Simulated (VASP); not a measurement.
All values below come from r2SCAN meta-GGA, VASP's PBE PAW potentials (set 64) (plane waves; VASP).

A VASP calculation is set up with these files.

**INCAR**
```
ALGO=Normal
EDIFF=1E-7
ENCUT=480
ISIF=2
ISMEAR=0
LASPH=.True.
LCHARG=.False.
LMAXMIX=4
LMIXTAU=.True.
LREAL=.False.
LWAVE=.False.
METAGGA=R2SCAN
NELM=100
PREC=Accurate
SIGMA=0.05
SYSTEM=As
```

**POSCAR**
```
As
1
    5.1365972223    -1.7850889344     0.5093605565
    5.1365972223     1.7850889344     0.5093605565
    4.2247395075     0.0000000000     3.4785495487
As
2
Direct
  0.2115766049   0.2115766049   0.2115766048
  0.7884233951   0.7884233951   0.7884233952
```

KPOINTS:
```
Automatic mesh
0
Gamma
8 8 8
0 0 0
```

POTCAR, in this order: As (PBE.64 set). Program: vasp_std.

Output of the run:

OSZICAR:
```
       N       E                     dE             d eps       ncg     rms          rms(c)
DAV:   1     0.133144284263E+02    0.13314E+02   -0.40517E+03  2700   0.865E+02
DAV:   2    -0.293829707586E+02   -0.42697E+02   -0.41243E+02  4091   0.121E+02
DAV:   3    -0.310028908737E+02   -0.16199E+01   -0.16180E+01  3283   0.297E+01
DAV:   4    -0.310125369930E+02   -0.96461E-02   -0.96440E-02  3395   0.255E+00
DAV:   5    -0.310125737782E+02   -0.36785E-04   -0.36783E-04  3069   0.143E-01    0.365E+00
DAV:   6    -0.294533592109E+02    0.15592E+01   -0.24698E-01  2759   0.451E+00    0.240E+00
DAV:   7    -0.289450618713E+02    0.50830E+00   -0.37061E-01  2744   0.485E+00    0.434E-01
DAV:   8    -0.293081041020E+02   -0.36304E+00   -0.10975E-01  2716   0.291E+00    0.219E-01
DAV:   9    -0.292836790592E+02    0.24425E-01   -0.15107E-01  2754   0.305E+00    0.105E-01
DAV:  10    -0.293826751744E+02   -0.98996E-01   -0.39837E-02  2708   0.187E+00    0.115E-01
DAV:  11    -0.293952495420E+02   -0.12574E-01   -0.11974E-03  2842   0.354E-01    0.772E-02
DAV:  12    -0.294137640911E+02   -0.18515E-01   -0.85452E-03  2714   0.893E-01    0.253E-02
DAV:  13    -0.294141192319E+02   -0.35514E-03   -0.38187E-04  2863   0.231E-01    0.156E-02
DAV:  14    -0.294141203943E+02   -0.11624E-05   -0.39944E-06  3287   0.179E-02    0.161E-02
DAV:  15    -0.294141561120E+02   -0.35718E-04   -0.16633E-05  2792   0.439E-02    0.153E-02
DAV:  16    -0.294141290020E+02    0.27110E-04   -0.19438E-05  2706   0.420E-02    0.175E-02
DAV:  17    -0.294141634516E+02   -0.34450E-04   -0.27173E-05  2701   0.669E-02    0.214E-02
DAV:  18    -0.294141723676E+02   -0.89159E-05   -0.32307E-06  2853   0.218E-02    0.252E-02
DAV:  19    -0.294141714970E+02    0.87058E-06   -0.16947E-07  2761   0.517E-03    0.267E-02
DAV:  20    -0.294141729463E+02   -0.14493E-05   -0.39341E-06  2786   0.216E-02    0.329E-02
DAV:  21    -0.294141727928E+02    0.15347E-06   -0.10498E-07  2192   0.352E-03    0.335E-02
DAV:  22    -0.294141727073E+02    0.85505E-07   -0.20563E-08  1370   0.133E-03
   1 F= -.29414173E+02 E0= -.29414173E+02  d E =-.249502E-16
```

File OUTCAR:
```
------------------------ aborting loop because EDIFF is reached ----------------------------------------
  FORCE on cell =-STRESS in cart. coord.  units (eV):
  Direction    XX          YY          ZZ          XY          YZ          ZX
  --------------------------------------------------------------------------------------
  Total        0.1774619      0.2849224      0.1366629      0.0000000      0.0000000     -0.0131589
  in kB        5.0673858      8.1358990      3.9023805      0.0000000      0.0000000     -0.3757488
  external PRESSURE =       5.7018885 kB  Pullay stress =       0.0000000 kB
  volume of cell :       56.11
      direct lattice vectors                 reciprocal lattice vectors
     5.136597222 -1.785088934  0.509360557     0.110669103 -0.280098089 -0.134408933
     5.136597222  1.785088934  0.509360557     0.110669103  0.280098089 -0.134408933
     4.224739507  0.000000000  3.478549549    -0.032410334  0.000000000  0.326838874
 POSITION                                       TOTAL-FORCE (eV/Angst)
 -----------------------------------------------------------------------------------
      3.06742      0.00000      0.95152         0.114476      0.000000      0.017055
     11.43051      0.00000      3.54575        -0.114476      0.000000     -0.017055
 -----------------------------------------------------------------------------------
    total drift:                               -0.000000     -0.000000     -0.000000
  FREE ENERGIE OF THE ION-ELECTRON SYSTEM (eV)
  ---------------------------------------------------
  free  energy   TOTEN  =       -29.4141727073 eV

  energy  without entropy=      -29.4141727073  energy(sigma->0) =      -29.41417271
```
(Selected blocks of OUTCAR.)

The cell has the layered A7 arrangement of As, but its layers stand much further apart than in real grey arsenic, so it is close to a stack of separate sheets. Its energy and stress aren't those of grey arsenic at equilibrium. On top of that, the cell was compressed on purpose by 0.5% along x and y, which doesn't account for the wide layer spacing.
